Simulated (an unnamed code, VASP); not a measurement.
# Cross-check of TiSeS between VASP and the unnamed code, part 2 of 2

Wanted: the spread between two codes on one cell, functional and k mesh. The cell is taken from a series of runs on this material, whose earlier steps may have relaxed, scaled, displaced or heated it; both programs get it as it stands.

VASP 6.6.1 and the unnamed code.

So far: Set-up; VASP: zone-centre phonons, PBEsol.

### Step 3. The unnamed code: zone-centre phonons, PBEsol

Level of this step: the unnamed code beside VASP: Kohn-Sham DFT, plane waves, PBEsol (unnamed code).

The unnamed code runs on its PAW soft_1 files.

The same cell, functional, mesh and smearing now go to the unnamed code, which takes its cutoff from its data sets.

The input, input.yaml:

```yaml
crystal:
  lattice:
    - [3.4440448351, 0.0, 0.0]
    - [-1.7220224176, 2.982630319, 0.0]
    - [0.0, 0.0, 30.0]
  atoms:
    - { symbol: Ti, position: [0.0, 0.0, 0.3353545405] }
    - { symbol: S, position: [0.3333333333, 0.6666666667, 0.3795947419] }
    - { symbol: Se, position: [0.6666666667, 0.3333333333, 0.2817173842] }
  periodic: [true, true, false]
kpoints:
  mp_grid: { grid: [15, 15, 1] }
hamiltonian:
  xc: pbesol
  pseudopotentials: { kind: paw, paw: { folder: soft_1 }, xc_functional: pbe }
scf:
  occupations: { method: methfessel_paxton, width: 0.2 }
output:
  eigenvalues: true
phonons:
  method: dfpt
```

Command:

```sh
$ dft run input.yaml --threads 8 --pin off --max-ram 16384MiB --backend cpu --events-out ev --progress --plain --runs-dir out
```

Numbers of over 12 decimals in the logs are rounded to 6 here.

What it wrote:

```text
Engine: dft, x86_64-unknown-linux-gnu
Pseudopotentials: kind: paw
Pseudopotential: Ti, paw, valence charge 12, recommended cutoff 420 eV (normal), soft_1/Ti.paw
Pseudopotential: S, paw, valence charge 6, recommended cutoff 420 eV (normal), soft_1/S.paw
Pseudopotential: Se, paw, valence charge 16, recommended cutoff 420 eV (normal), soft_1/Se.paw
Functional definition: PBEsol
  exchange = pbesol_x
  correlation = pbesol_c
Crystal: 3 atoms, lattice volume = 308.169 Å³
Basis set: ecut = 420 eV, 5993 PW (Γ), exchange–correlation on 48×48×432 points (8 copies of the dense FFT grid, shifted against one another)
Bands: 21, of which v1, the nominal top of the filled ones, is band 17 counted from 1 (16 counted from 0)
Symmetry: 6 space group operations
k-points: 64 of 225 (irreducible under 2 space group operations, time reversal used)
Non-local potential: Ti, projectors of the file, l = 0: 3, l = 1: 2, l = 2: 3, l = 3: 1
Non-local potential: S, projectors of the file, l = 0: 2, l = 1: 2, l = 2: 1
Non-local potential: Se, projectors of the file, l = 0: 2, l = 1: 2, l = 2: 3, l = 3: 1
PAW form: soft (Blöchl's): semilocal exchange-correlation on the pseudo side does not see the compensation charge
PAW frozen core: Ti, regenerated for the run's functional, and the local potential with it (the file was generated under x = pbe(κ = 0.804, μ = 0.219515), c = pbe(β = 0.066725))
PAW frozen core: S, regenerated for the run's functional, and the local potential with it (the file was generated under x = pbe(κ = 0.804, μ = 0.219515), c = pbe(β = 0.066725))
PAW frozen core: Se, regenerated for the run's functional, and the local potential with it (the file was generated under x = pbe(κ = 0.804, μ = 0.219515), c = pbe(β = 0.066725))
PAW one-centre angular grid: Ti, 590 points (default); XC on 64 Gauss nodes
PAW one-centre angular grid: S, 110 points (default); XC on 64 Gauss nodes
PAW one-centre angular grid: Se, 590 points (default); XC on 64 Gauss nodes
Initial density: superposition of atomic densities (neutral atoms: chi_scale 0, normalization atom)
Initial wavefunctions: pseudopotential atomic-orbital guess
Functional: x = pbesol(κ = 0.804, μ = 0.123457), c = pbesol(β = 0.046)
SCF iter   1: F=—  HF=-8787.430869 eV  |F-HF|=—  |Δ(HF+E_count)|=         —  Δρ=2.65e-2  dr2=2.73e0  ethr=3.10e-3  ⟨swp⟩=14.4  Hψ=10820  notcnv=0
preconditioner: auto → LDOS  [insulator: Δε(μ)=0.173 eV  Ē_g=7.597 eV  σ=0.200 eV  W_gap=0.66  n_scr=18 (ndim 8)  ℏωp=8.5 eV  f_vac=0.767  D(μ)=0.26/eV (n_scr^D=2)  ε∞_Penn≈2.2  β→1.0]
SCF iter   2: F=—  HF=-8789.124312 eV  |F-HF|=—  |Δ(HF+E_count)|=    1.69e0  S|Δr|=    0.00e0  Δρ=6.82e-2  dr2=2.05e1  ethr=3.10e-3  ⟨swp⟩=4.9  Hψ=4200  notcnv=0  defer=1  recentre
SCF iter   3: F=—  HF=-8786.829241 eV  |F-HF|=—  |Δ(HF+E_count)|=    2.30e0  S|Δr|=    0.00e0  Δρ=1.36e-2  dr2=7.78e-1  ethr=3.10e-3  ⟨swp⟩=4.4  Hψ=4038  notcnv=0
SCF iter   4: F=—  HF=-8786.717785 eV  |F-HF|=—  |Δ(HF+E_count)|=   1.11e-1  S|Δr|=    0.00e0  Δρ=3.87e-3  dr2=9.20e-2  ethr=2.29e-3  ⟨swp⟩=2.7  Hψ=2390  notcnv=0
SCF iter   5: F=—  HF=-8786.701869 eV  |F-HF|=—  |Δ(HF+E_count)|=   1.59e-2  S|Δr|=    0.00e0  Δρ=1.77e-3  dr2=2.36e-2  ethr=2.71e-4  ⟨swp⟩=2.9  Hψ=2092  notcnv=0
SCF iter   6: F=—  HF=-8786.699350 eV  |F-HF|=—  |Δ(HF+E_count)|=   2.52e-3  S|Δr|=    0.00e0  Δρ=2.70e-4  dr2=8.33e-4  ethr=6.95e-5  ⟨swp⟩=2.9  Hψ=1950  notcnv=0
SCF iter   7: F=—  HF=-8786.699212 eV  |F-HF|=—  |Δ(HF+E_count)|=   1.38e-4  S|Δr|=    0.00e0  Δρ=6.90e-5  dr2=8.08e-5  ethr=2.45e-6  ⟨swp⟩=3.4  Hψ=2482  notcnv=0
SCF iter   8: F=—  HF=-8786.699208 eV  |F-HF|=—  |Δ(HF+E_count)|=   3.44e-6  S|Δr|=    0.00e0  Δρ=2.42e-5  dr2=1.05e-5  ethr=2.38e-7  ⟨swp⟩=2.8  Hψ=1920  notcnv=0
SCF iter   9: F=—  HF=-8786.699211 eV  |F-HF|=—  |Δ(HF+E_count)|=   2.37e-6  S|Δr|=    0.00e0  Δρ=7.14e-6  dr2=1.84e-7  ethr=3.08e-8  ⟨swp⟩=3.0  Hψ=2248  notcnv=0
SCF iter  10: F=—  HF=-8786.699203 eV  |F-HF|=—  |Δ(HF+E_count)|=   8.26e-6  S|Δr|=    0.00e0  Δρ=1.94e-6  dr2=3.91e-8  ethr=5.40e-10  ⟨swp⟩=3.3  Hψ=2914  notcnv=0
SCF iter  11: F=—  HF=-8786.699203 eV  |F-HF|=—  |Δ(HF+E_count)|=   1.68e-8  S|Δr|=    0.00e0  Δρ=2.48e-7  dr2=7.26e-10  ethr=1.15e-10  ⟨swp⟩=2.8  Hψ=1987  notcnv=0
SCF iter  12: F=—  HF=-8786.699203 eV  |F-HF|=—  |Δ(HF+E_count)|=   1.42e-9  S|Δr|=    0.00e0  Δρ=8.05e-8  dr2=8.90e-11  ethr=2.14e-12  ⟨swp⟩=3.3  Hψ=2598  notcnv=0
SCF iter  13: F=-8786.699203 eV  HF=-8786.699203 eV  |F-HF|=1.16e-10  |Δ(HF+E_count)|=  1.82e-10  S|Δr|=    0.00e0  Δρ=2.03e-8  dr2=1.89e-12  ethr=1.00e-12  ⟨swp⟩=12.5  Hψ=10579  notcnv=0
SCF 1 converged in 13 iterations: F = -8786.699203 eV  dr2 = 1.89e-12
  greatest PAW one-centre occupation: 1.000 electrons in one spin orbital (limit 2), on the Se atom at site 2 (counted from 0), in its partial waves of l = 2
DFPT response loops at Γ: preconditioner auto → none (partly filled bands, converged f_vac=0.776); β = 0.50; Broyden in place of MSR1
SCF converged after 13 iterations
Stability not checked: this state was not tested for a lower state beside it, because cold or Methfessel-Paxton smearing, or corrected tetrahedra, fill the levels in a way that the test cannot read (fill_not_monotonic; see scf.lower_state_search)
Free energy (F): -8786.699203 eV
Harris-Foulkes:  -8786.699203 eV  (|F-HF|=1.16e-10)
Internal energy: -8786.700663 eV  (E = F + TS)
E sigma→0 (E₀):  -8786.699568 eV
Entropy (-TS):   0.001460 eV (0.487 meV/atom)
Fermi energy:    -5.458559 eV
--- Per-component energies (eV) ---
  E_band       = -1059.526614
  E_kinetic    = 495.705976
  E_local      = -65816.321309  (includes V_loc(G=0)·N_el)
  E_nonlocal   = -257.362633
  E_hartree    = 32603.579585
  E_xc         = -288.059028
  E_vxc        = -318.129251  (∫ρ·V_xc dr)
  E_paw        = -3694.728036  (= ΣΔE_a)
  E_vpaw       = -370.578299  (= ΣTr[D̂ρ^β])
  E_aug_tail   = -0.000432  (compensation charges beyond the density's cutoff)
  E_ewald      = 28169.275428
  E_core_change = 1.209786  (= ΣΔE_core)
  E_smearing   = 0.001460  (= −TS)
  E_closure    = -0.000000  (closes the sum)
  Σ components = -8786.699203   (vs F -8786.699203, Δ=0.00e0)
--- Band table (eV; the first three rows and the last of 64) ---
  k-point 0: bands = [... 13 lower, -8.2234, -7.0372, -5.0754, -5.0754, -5.0381, -5.0381, -4.4477, -1.7794]
  k-point 1: bands = [... 13 lower, -8.2088, -6.8902, -5.7084, -5.4981, -4.8562, -4.6309, -4.2755, -2.0377]
  k-point 2: bands = [... 13 lower, -8.1727, -6.7638, -6.5046, -5.9040, -4.8999, -4.2793, -4.0530, -2.4780]
  k-point 63: bands = [... 13 lower, -8.5818, -8.4486, -7.8308, -7.2040, -4.6512, -4.0731, -3.8098, -2.7378]
--- Phonons (Γ-DFPT): 6 representative perturbations + reference, on 64 of 225 k-points (Σ response iterations 27) ---
  k mesh reduced under 2 symmetry operations, with k and −k counted as one. Each operation leaves every solved perturbation unchanged. A smaller set is not used because it would not reduce the number of displacements times k-points to solve
  ASR residual: 4.305e-5 → 0.000e0 eV/Å²; symmetrization residual: 2.220e-5 eV/Å²
  ASR residual per site (eV/Å²): 4.31e-5 2.53e-5 2.18e-5
  Γ frequencies (cm⁻¹): 0.00 0.00 0.00 128.72 128.72 231.56 231.56 243.13 361.86
  non-analytic LO–TO correction: not included (Born effective charges unavailable; polar crystals: no LO–TO splitting at Γ)
```

It took 36 s on 8 threads of Intel Xeon Platinum 8581C at 2.10GHz (Emerald Rapids), shared host; peak memory 1.9 GiB.

In the SCF lines HF is the Harris–Foulkes energy and dr2 the Hartree energy of the density residual, in eV; the loop may stop once dr2 is under the threshold and the program's other checks hold. Hψ counts applications of the Hamiltonian.

### Step 4. Comparison

Known differences besides the potentials themselves: the unnamed code cuts the interaction across the vacuum, VASP repeats the sheet without a dipole correction; the data sets hold 34 valence electrons in the unnamed code (on its PAW soft_1 files) and 24 in VASP; the cutoff is 420 eV in the unnamed code and 500 eV in VASP; the unnamed code makes its cores anew for this functional, VASP keeps those of its PBE data sets. Total energies have different zeros and are not compared.

Both answers:

| quantity | unnamed code | VASP | difference |
| --- | --- | --- | --- |
| optical mode 1 to 2 (cm⁻¹) | 128.7 | 129.5 | -0.57 % |
| optical mode 3 to 4 (cm⁻¹) | 231.6 | 232.1 | -0.22 % |
| optical mode 5 (cm⁻¹) | 243.1 | 243.4 | -0.13 % |
| optical mode 6 (cm⁻¹) | 361.9 | 362.3 | -0.11 % |

Modes are paired by rising frequency, not by their patterns, so a pair may set unlike modes beside each other; they are those without the splitting of longitudinal modes. Where the cell holds vacuum, a pressure given here is an average over it and none of the material.

### Step 5. Results

| Property | Result |
| --- | --- |
| r.m.s. difference of the optical zone-centre modes, each program's sorted by frequency (zone-centre phonons, PBEsol) | 0.55 cm⁻¹ |
| difference in optical mode 1 to 2 (zone-centre phonons, PBEsol) | -0.6 % |

The r.m.s. difference of the optical zone-centre modes, each program's sorted by frequency is 0.55 cm⁻¹ (zone-centre phonons, PBEsol). The data sets hold unlike numbers of valence electrons (34 in the unnamed code and 24 in VASP), so part of the differences may come from the potentials. Among the rows given in per cent, the largest difference of the zone-centre phonons, PBEsol pair is in optical mode 1 to 2, -0.6 %. VASP runs on this material, other cells and data sets included, that failed, so that no pair exists: zone-centre phonons, PBEsol (timeout). Such differences can come from data sets, numerical settings and the points named under the comparisons, not from the functional's error against experiment.

[Lines on the potential files, build, host, timing and source positions are cut from VASP's logs without a mark.]

[Logs are printed without paths, hosts, clocks, repeated set-up lines and the standing remarks that a program may print on its own settings, such as how far it seeks lower states.]

[Hosts, paths, dates, database ids (printed as entryN), source tags and the programs' standing remarks are cut or masked in the printed files.]

[VASP runs that did not converge can be left out without a line of their own.]
